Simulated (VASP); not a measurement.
Computed with LDA (Ceperley-Alder, Perdew-Zunger), VASP's LDA PAW potentials (set 64) (plane waves; VASP 6.6.1).

A VASP calculation is set up with these files.

**INCAR**
```
SYSTEM = Ge
PREC = Accurate
ENCUT = 400
EDIFF = 1E-6
NELM = 100
ALGO = Normal
LREAL = .FALSE.
LASPH = .TRUE.
ISMEAR = 0
SIGMA = 0.05
LMAXMIX = 4
LWAVE = .FALSE.
LCHARG = .FALSE.
IBRION = 2
ISIF = 3
NSW = 60
EDIFFG = -0.01
```

**POSCAR**
```
Ge
1.0
  0.0000000000   2.8061139988   2.8061139988
  2.8061139988   0.0000000000   2.8061139988
  2.8061139988   2.8061139988   0.0000000000
Ge
2
Direct
  0.0000000000   0.0000000000   0.0000000000
  0.2500000000   0.2500000000   0.2500000000
```

KPOINTS:
```
kpoints
0
G
7 7 7
```

POTCAR, in this order: Ge_d (LDA.64 set). Program: vasp_std.

What VASP printed:

File OSZICAR:
```
       N       E                     dE             d eps       ncg     rms          rms(c)
DAV:   1     0.147751752150E+03    0.14775E+03   -0.13589E+04   744   0.368E+03
DAV:   2     0.734150953934E+01   -0.14041E+03   -0.13795E+03   728   0.467E+02
DAV:   3    -0.100485106950E+02   -0.17390E+02   -0.17312E+02   818   0.136E+02
DAV:   4    -0.105478687371E+02   -0.49936E+00   -0.49839E+00   804   0.267E+01
DAV:   5    -0.105560954348E+02   -0.82267E-02   -0.82256E-02   824   0.345E+00    0.341E+00
DAV:   6    -0.104315389857E+02    0.12456E+00   -0.46083E-02   760   0.185E+00    0.197E+00
DAV:   7    -0.103681490989E+02    0.63390E-01   -0.10192E-01   752   0.235E+00    0.143E-01
DAV:   8    -0.103688071215E+02   -0.65802E-03   -0.52616E-03   806   0.897E-01    0.489E-02
DAV:   9    -0.103688264837E+02   -0.19362E-04   -0.11857E-04   878   0.132E-01    0.169E-02
DAV:  10    -0.103688229958E+02    0.34879E-05   -0.12790E-05   914   0.538E-02    0.489E-03
DAV:  11    -0.103688226658E+02    0.33000E-06   -0.14064E-06   540   0.865E-03
   1 F= -.10368823E+02 E0= -.10368748E+02  d E =-.103688E+02
       N       E                     dE             d eps       ncg     rms          rms(c)
DAV:   1    -0.103704567178E+02   -0.16337E-02   -0.22587E-02   952   0.311E+00    0.237E-01
DAV:   2    -0.103692270916E+02    0.12296E-02   -0.17176E-03   934   0.848E-01    0.117E-01
DAV:   3    -0.103688385744E+02    0.38852E-03   -0.63616E-04   940   0.461E-01    0.287E-02
DAV:   4    -0.103688101101E+02    0.28464E-04   -0.76527E-05   922   0.180E-01    0.598E-03
DAV:   5    -0.103688094164E+02    0.69372E-06   -0.63215E-06   744   0.499E-02
   2 F= -.10368809E+02 E0= -.10368712E+02  d E =0.132494E-04
       N       E                     dE             d eps       ncg     rms          rms(c)
DAV:   1    -0.103691950404E+02   -0.38493E-03   -0.49728E-03   952   0.145E+00    0.112E-01
DAV:   2    -0.103689191995E+02    0.27584E-03   -0.38755E-04   934   0.404E-01    0.552E-02
DAV:   3    -0.103688333866E+02    0.85813E-04   -0.14111E-04   940   0.217E-01    0.136E-02
DAV:   4    -0.103688272614E+02    0.61253E-05   -0.16738E-05   912   0.843E-02    0.284E-03
DAV:   5    -0.103688270490E+02    0.21235E-06   -0.12551E-06   360   0.231E-02
   3 F= -.10368827E+02 E0= -.10368740E+02  d E =-.438326E-05
```

### OUTCAR
```
------------------------ aborting loop because EDIFF is reached ----------------------------------------
  FORCE on cell =-STRESS in cart. coord.  units (eV):
  Direction    XX          YY          ZZ          XY          YZ          ZX
  --------------------------------------------------------------------------------------
  Total        0.0160333      0.0160333      0.0160333     -0.0000000      0.0000000     -0.0000000
  in kB        0.5805843      0.5805843      0.5805843     -0.0000000      0.0000000     -0.0000000
  external PRESSURE =       0.5805843 kB  Pullay stress =       0.0000000 kB
  volume of cell :       44.25
      direct lattice vectors                 reciprocal lattice vectors
     0.000000000  2.807239529  2.807239529    -0.178110915  0.178110915  0.178110915
     2.807239529 -0.000000000  2.807239529     0.178110915 -0.178110915  0.178110915
     2.807239529  2.807239529  0.000000000     0.178110915  0.178110915 -0.178110915
 POSITION                                       TOTAL-FORCE (eV/Angst)
 -----------------------------------------------------------------------------------
      0.00000      0.00000      0.00000        -0.000000      0.000000     -0.000000
      1.40362      1.40362      1.40362         0.000000     -0.000000      0.000000
 -----------------------------------------------------------------------------------
    total drift:                                0.000000      0.000000      0.000000
  FREE ENERGIE OF THE ION-ELECTRON SYSTEM (eV)
  ---------------------------------------------------
  free  energy   TOTEN  =       -10.3688270490 eV

  energy  without entropy=      -10.3686536600  energy(sigma->0) =      -10.36874035

 reached required accuracy - stopping structural energy minimisation
```
(Selected blocks of OUTCAR.)

**CONTCAR**
```
Ge
   1.00000000000000
     0.0000000000000000    2.8072395286267979    2.8072395286267979
     2.8072395286267979   -0.0000000000000000    2.8072395286267979
     2.8072395286267979    2.8072395286267979    0.0000000000000000
  Ge
     2
Direct
     0.0000000000000000    0.0000000000000000    0.0000000000000000
     0.2500000000000000    0.2500000000000000    0.2500000000000000
```

The compound is Ge in the diamond structure. This run relaxes it. Symmetry was kept, so distortions that lower it aren't found. The start is the result of an earlier pass.
